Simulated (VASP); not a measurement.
# Ti4Mo (P1) in VASP: single point with PBE

Aim: the single point of Ti4Mo with PBE.

Program: VASP 6.6.1. These are calculated values, not measurements. Logs are shortened: lines on timing, memory, paths and dates and some standing lists are left out, and cuts for length are marked.

**1. The cell of the first run**

The typed cell holds 10 atoms: a = 4.593 Å, b = 5.315 Å, c = 7.937 Å, α = 104.25°, β = 90.18°, γ = 115.62°.

**2. Single point, PBE**

The input, INCAR:

```
SYSTEM = Ti4Mo
  ALGO = Fast
  EDIFF = 1E-6
  ENCUT = 520
  GGA = PE
  ISIF = 2
  ISMEAR = 0
  LASPH = .True.
  LCHARG = .False.
  LREAL = .False.
  LWAVE = .False.
  NBANDS = 73
  NELM = 80
  PREC = Accurate
  SIGMA = 0.2
```

The input, KPOINTS:

```
k-points
0
Gamma
  6 6 4
  0 0 0
```

The input, POSCAR:

```
Ti4Mo
1.0
   -2.2902354503      3.9808598897      0.0028806823
    2.2878965075     -1.3321053938     -4.6085669877
   -6.8678663569     -3.9793855099     -0.0065692406
Ti Mo
8 2
Direct
    0.4049714941      0.8083155151      0.8011635709
    0.9046189790      0.8081600823      0.3011292482
    0.0954258668      0.1919811896      0.6991106148
    0.5952699740      0.1917391422      0.1988923340
    0.7731490431      0.5455576149      0.5906388251
    0.2730002995      0.5456220821      0.0907274329
    0.7269337624      0.4544811194      0.9090699403
    0.2266810556      0.4542654094      0.4090888529
    0.4999715032     -0.0000967315      0.5001068821
   -0.0000219777     -0.0000254235      0.0000722986
```

Potentials or basis: VASP PAW PBE potentials, release 64 (Ti_sv, Mo_sv).

Launch:

```
$ cat potpaw_PBE.64/Ti_sv/POTCAR potpaw_PBE.64/Mo_sv/POTCAR > POTCAR
$ mpirun -np 1 vasp_std > vasp.out
```

OUTCAR:

```text
SYSTEM = Ti4Mo
   EDIFF = 1E-6
   ENCUT = 520
   GGA = PE
   ISIF = 2
   ISMEAR = 0
   LASPH = .True.
   LREAL = .False.
   NELM = 80
   PREC = Accurate

 ion  position               nearest neighbor table
   1  0.405  0.808  0.801-   9 2.79  10 2.79  10 2.80   3 2.84   6 2.91   5 2.91   5 2.92
   2  0.905  0.808  0.301-  10 2.79   9 2.79   9 2.80   4 2.84   5 2.91   6 2.91   6 2.92
   3  0.095  0.192  0.699-  10 2.79   9 2.79   9 2.80   1 2.84   7 2.91   8 2.91   7 2.92
   4  0.595  0.192  0.199-   9 2.79  10 2.79  10 2.80   2 2.84   8 2.91   7 2.91   8 2.92
   5  0.773  0.546  0.591-   9 2.51   7 2.68   8 2.68   8 2.68   2 2.91   1 2.91   1 2.92
   6  0.273  0.546  0.091-  10 2.51   8 2.68   7 2.68   7 2.68   1 2.91   2 2.91   2 2.92
   7  0.727  0.454  0.909-  10 2.51   5 2.68   6 2.68   6 2.68   3 2.91   4 2.91   3 2.92
   8  0.227  0.454  0.409-   9 2.51   6 2.68   5 2.68   5 2.68   4 2.91   3 2.91   4 2.92
   9  0.500  1.000  0.500-   8 2.51   5 2.51   1 2.79   4 2.79   2 2.79   3 2.79   2 2.80   3 2.80

  10  1.000  1.000  0.000-   7 2.51   6 2.51   3 2.79   2 2.79   1 2.79   4 2.79   4 2.80   1 2.80

  LATTYP: Found a triclinic cell.
 ALAT       =     5.3130266510
 B/A-ratio  =     0.8644130927
 C/A-ratio  =     1.4939604644
 COS(alpha) =     0.0030823581
 COS(beta)  =     0.2488409973
 COS(gamma) =     0.4318046612

  Lattice vectors:

 A1 = (  -0.0023389428,   2.6487544959,  -4.6056863054)
 A2 = (  -2.2902354503,   3.9808598897,   0.0028806823)
 A3 = (   6.8678663569,   3.9793855099,   0.0065692406)

Analysis of symmetry for initial positions (statically):
=====================================================================
 Subroutine PRICEL returns:
 Original cell was already a primitive cell.

 Routine SETGRP: Setting up the symmetry group for a
 triclinic supercell.

 Subroutine GETGRP returns: Found  1 space group operations
 (whereof  1 operations were pure point group operations)
 out of a pool of  2 trial point group operations.

The static configuration has the point symmetry C_1 .

Analysis of symmetry for dynamics (positions and initial velocities):
=====================================================================
 Subroutine PRICEL returns:
 Original cell was already a primitive cell.

 Routine SETGRP: Setting up the symmetry group for a
 triclinic supercell.

 Subroutine GETGRP returns: Found  1 space group operations
 (whereof  1 operations were pure point group operations)
 out of a pool of  2 trial point group operations.

The dynamic configuration has the point symmetry C_1 .

 Subroutine INISYM returns: Found  1 space group operations
 (whereof  1 operations are pure point group operations),
 and found     1 'primitive' translations

----------------------------------------------------------------------------------------

                                     Primitive cell

  volume of cell :     167.9867

  direct lattice vectors                    reciprocal lattice vectors
    -2.290235450  3.980859890  0.002880682    -0.109118822  0.188503297 -0.108658252
     2.287896508 -1.332105394 -4.608566988     0.000087435  0.000207333 -0.217003713
    -6.867866357 -3.979385510 -0.006569241    -0.109188520 -0.062791347 -0.036056185

  length of vectors
     4.592649799  5.314872048  7.937451763     0.243407120  0.217003830  0.131015017

  position of ions in fractional coordinates (direct lattice)
     0.404971494  0.808315515  0.801163571
     0.904618979  0.808160082  0.301129248
     0.095425867  0.191981190  0.699110615
     0.595269974  0.191739142  0.198892334
     0.773149043  0.545557615  0.590638825
     0.273000299  0.545622082  0.090727433
     0.726933762  0.454481119  0.909069940
     0.226681056  0.454265409  0.409088853
     0.499971503  0.999903268  0.500106882
     0.999978022  0.999974577  0.000072299

  ion indices of the primitive-cell ions
   primitive index   ion index
                 1           1
                 2           2
                 3           3
                 4           4
                 5           5
                 6           6
                 7           7
                 8           8
                 9           9
                10          10

----------------------------------------------------------------------------------------

 KPOINTS: k-points

Automatic generation of k-mesh.
 Grid dimensions read from file:
 generate k-points for:    6    6    4

 Generating k-lattice:

  Cartesian coordinates                     Fractional coordinates (reciprocal lattice)
    -0.018186470  0.031417216 -0.018109709     0.166666667  0.000000000  0.000000000
     0.000014572  0.000034556 -0.036167286     0.000000000  0.166666667 -0.000000000
    -0.027297130 -0.015697837 -0.009014046    -0.000000000  0.000000000  0.250000000

  Length of vectors
     0.040567853  0.036167305  0.032753754

  Shift w.r.t. Gamma in fractional coordinates (k-lattice)
     0.000000000  0.000000000  0.000000000

 Subroutine IBZKPT returns following result:
 ===========================================

 Found     76 irreducible k-points:

 Following reciprocal coordinates:
            Coordinates               Weight
  0.000000  0.000000  0.000000      1.000000
  0.166667  0.000000 -0.000000      2.000000
  0.333333  0.000000  0.000000      2.000000
  0.500000  0.000000  0.000000      1.000000
 -0.000000  0.166667 -0.000000      2.000000
  0.166667  0.166667  0.000000      2.000000
[... 16 lines left out ...]
  0.333333 -0.000000  0.250000      2.000000
  0.500000  0.000000  0.250000      2.000000
 [... further k-points ...]
   k-points           NKPTS =     76   k-points in BZ     NKDIM =     76   number of bands    NBANDS=     73
   number of dos      NEDOS =    301   number of ions     NIONS =     10
   total plane-waves  NPLWV =  86400
   dimension x,y,z NGX =    36 NGY =   40 NGZ =   60
   dimension x,y,z NGXF=    72 NGYF=   80 NGZF=  120
   ions per type =               8   2
   NGX,Y,Z   is equivalent  to a cutoff of  13.03, 12.51, 12.57 a.u.
   NGXF,Y,Z  is equivalent  to a cutoff of  26.06, 25.02, 25.13 a.u.
 SYSTEM =  Ti4Mo
   PREC   = accura    normal or accurate (medium, high low for compatibility)
   ISTART =      0    job   : 0-new  1-cont  2-samecut
   ICHARG =      2    charge: 1-file 2-atom 10-const
   ISPIN  =      1    spin polarized calculation?
   LNONCOLLINEAR =      F non collinear calculations
   LSORBIT =      F    spin-orbit coupling
   LASPH  =      T    aspherical Exc in radial PAW
   ENCUT  =  520.0 eV  38.22 Ry    6.18 a.u.   8.54  9.88 14.76*2*pi/ulx,y,z
   NELM   =     80;   NELMIN=  2; NELMDL= -5     # of ELM steps
   EDIFF  = 0.1E-05   stopping-criterion for ELM
   LREAL  =      F    real-space projection
   EDIFFG = 0.1E-04   stopping-criterion for IOM
   NSW    =      0    number of steps for IOM
   IBRION =     -1    ionic relax: 0-MD 1-quasi-New 2-CG
   NFREE  =      0    steps in history (QN), initial steepest desc. (CG)
   ISIF   =      2    stress and relaxation
   ISYM   =      2    0-nonsym 1-usesym 2-fastsym
   POTIM  = 0.5000    time-step for ionic-motion
   TEBEG  =    0.0;   TEEND  =   0.0 temperature during run
   PSTRESS=    0.0 pullay stress
   NELECT =     124.0000    total number of electrons
   NUPDOWN=      -1.0000    fix difference up-down
   EMIN   =  10.00;   EMAX   =-10.00  energy-range for DOS
   EFERMI =   0.00;   METHOD = LEGACY
   ISMEAR =     0;   SIGMA  =   0.20  broadening in eV -4-tet -1-fermi 0-gaus
   EFERMI_NEDOS =   21; number of points for ismear=-14 and -15
   IALGO  =     68    algorithm
   IMIX   =      4    mixing-type and parameters
     AMIX     =   0.40;   BMIX     =  1.00
     AMIX_MAG =   1.60;   BMIX_MAG =  1.00
  volume/ion in A,a.u.               =      16.80       113.36
  Fermi-wavevector in a.u.,A,eV,Ry     =   1.479530  2.795906 29.783270  2.189009
  Thomas-Fermi vector in A             =   2.593676
   LORBIT       =      0    0 simple, 1 ext, 2 COOP (PROOUT), +10 PAW based schemes
   GGA     = PE    functional components
   LHFCALC =     F    Hartree Fock is set to
   AEXX    =    0.0000 exact exchange contribution
   IVDW    =     0    specifies the selected vdW correction
   LEPSILON=     F    determine dielectric tensor
   LRPA    =     F    only Hartree local field effects (RPA)
 non-spin polarized calculation
 RMM-DIIS sequential band-by-band and
 Gauss-broadening in eV      SIGMA  =   0.20
  energy-cutoff  :      520.00
  volume of cell :      167.99
 maximum number of plane-waves:      4552
 NGX is ok and might be reduce to    36
   NGX = 17   NGY = 19   NGZ = 29

 number of electron     124.0000009 magnetization

 Free energy of the ion-electron system (eV)
  ---------------------------------------------------
  ext. energy  EPLUGINS =         0.00000000
  ---------------------------------------------------
  free energy    TOTEN  =       -85.00652282 eV

  energy without entropy =      -84.74983761  energy(sigma->0) =      -84.87818021

 E-fermi :   8.8555     XC(G=0): -11.8991

 val. band max:        8.8520813999   @ k =  -0.1667  -0.1667   0.2500
 cond. band min:       8.8556802282   @ k =   0.5000  -0.3333   0.2500
 fundamental gap:      0.0035988283
 Fermi energy:         8.8555037264

 k-point     1 :       0.0000    0.0000    0.0000
  band No.  band energies     occupation
      1     -50.9700      2.00000
      2     -50.9681      2.00000
      3     -47.7018      2.00000
      4     -47.6860      2.00000
      5     -47.6507      2.00000
      6     -47.6446      2.00000
[... 65 lines left out ...]
     72      10.2399      0.00000
     73      11.1164      0.00000

 k-point     2 :       0.1667    0.0000   -0.0000
  band No.  band energies     occupation
      1     -50.9696      2.00000
      2     -50.9680      2.00000
      3     -47.6982      2.00000
      4     -47.6842      2.00000
      5     -47.6522      2.00000
      6     -47.6462      2.00000
[... 1664 lines left out ...]
 k-point    24 :       0.5000    0.0000    0.2500
  band No.  band energies     occupation
      1     -50.9685      2.00000
      2     -50.9678      2.00000
      3     -47.6850      2.00000
      4     -47.6788      2.00000
      5     -47.6574      2.00000
      6     -47.6518      2.00000
[... 65 lines left out ...]
     72      10.3781      0.00000
     73      10.8364      0.00000

 [... further k-points ...]
[... 5 lines left out ...]
  --------------------------------------------------------------------------------------
  -------------------------------------------------------------------------------------
  Total       -0.1500911     -0.4046051     -0.0201290     -0.0169106     -0.0242776      0.0117963
  in kB       -1.4314975     -3.8589301     -0.1919807     -0.1612853     -0.2315479      0.1125079
  external PRESSURE =      -1.8274695 kB  Pullay stress =       0.0000000 kB

 VOLUME and BASIS-vectors are now :
 -----------------------------------------------------------------------------
  energy-cutoff  :      520.00
  volume of cell :      167.99
      direct lattice vectors                 reciprocal lattice vectors
    -2.290235450  3.980859890  0.002880682    -0.109118822  0.188503297 -0.108658252
     2.287896508 -1.332105394 -4.608566988     0.000087435  0.000207333 -0.217003713
    -6.867866357 -3.979385510 -0.006569241    -0.109188520 -0.062791347 -0.036056185

 POSITION                                       TOTAL-FORCE (eV/Angst)
 -----------------------------------------------------------------------------------
     -4.58042     -2.65277     -3.72927         0.000560     -0.003972      0.024034
     -2.29092      1.32630     -3.72383        -0.002810     -0.001506      0.020719
     -4.58071     -2.65789     -0.88908         0.007986      0.006284     -0.014753
     -2.29060      1.32280     -0.88323         0.002029     -0.000962     -0.021637
     -4.57894      0.00068     -2.51589        -0.005163     -0.007544     -0.009010
     -0.00001     -0.00109     -2.51435        -0.004805     -0.001928     -0.007571
     -6.86841     -1.32914     -2.09838         0.001205      0.000827      0.009295
     -2.28941     -1.33067     -2.09555        -0.000045      0.006516      0.004601
     -2.29204     -1.33178     -4.60997         0.002685      0.001351     -0.001756
     -0.00284      2.64841     -4.60557        -0.001642      0.000933     -0.003920
 -----------------------------------------------------------------------------------
    total drift:                               -0.000032      0.000004     -0.000243

  FREE ENERGIE OF THE ION-ELECTRON SYSTEM (eV)
  ---------------------------------------------------
  free  energy   TOTEN  =       -85.0065228168 eV

  energy  without entropy=      -84.7498376107  energy(sigma->0) =      -84.87818021
```

Run time: 2.1 h. Hardware: 1 thread of Oxide Virtual Turin-like, shared host; peak memory 0.72 GiB.

Results:

* Free energy: -85.0065 eV
* Pressure: -0.2 GPa
* Largest force: 0.024 eV/Å
* Band gap on the k mesh: zero (bands 62 and 63 overlap by 0.52 eV)

Forces on the atoms (eV/Å):
```
Ti   0.001 -0.004  0.024
Ti  -0.003 -0.002  0.021
Ti   0.008  0.006 -0.015
Ti   0.002 -0.001 -0.022
Ti  -0.005 -0.008 -0.009
Ti  -0.005 -0.002 -0.008
Ti   0.001  0.001  0.009
Ti   0.000  0.007  0.005
Mo   0.003  0.001 -0.002
Mo  -0.002  0.001 -0.004
```

Levels at points of the mesh, in eV from the Fermi level:
```
           k point  band 58  band 59  band 60  band 61  band 62  band 63  band 64  band 65  band 66  band 67
(0.00, 0.00, 0.00)    -0.93    -0.79    -0.66    -0.60    -0.43    -0.35     0.12     0.28     0.85     1.10
(0.50, 0.00, 0.00)    -0.33    -0.28    -0.28    -0.04    -0.04     0.16     0.16     0.27     0.27     0.57
(0.00, 0.50, 0.00)    -0.46    -0.45    -0.40    -0.37    -0.35    -0.03     0.05     0.51     0.67     0.69
(0.50, 0.50, 0.00)    -0.32    -0.29    -0.29    -0.03    -0.03     0.17     0.17     0.26     0.26     0.57
(0.00, 0.00, 0.50)    -0.79    -0.55    -0.55    -0.43    -0.43     0.27     0.27     0.89     0.89     0.98
(0.50, 0.00, 0.50)    -0.60    -0.43    -0.37    -0.35    -0.03     0.05     0.11     0.28     0.51     0.85
(0.00, 0.50, 0.50)    -0.78    -0.52    -0.52    -0.14    -0.14     0.38     0.38     0.49     0.49     0.68
(0.50, 0.50, 0.50)    -0.62    -0.43    -0.35    -0.35    -0.04     0.04     0.12     0.28     0.51     0.85
```
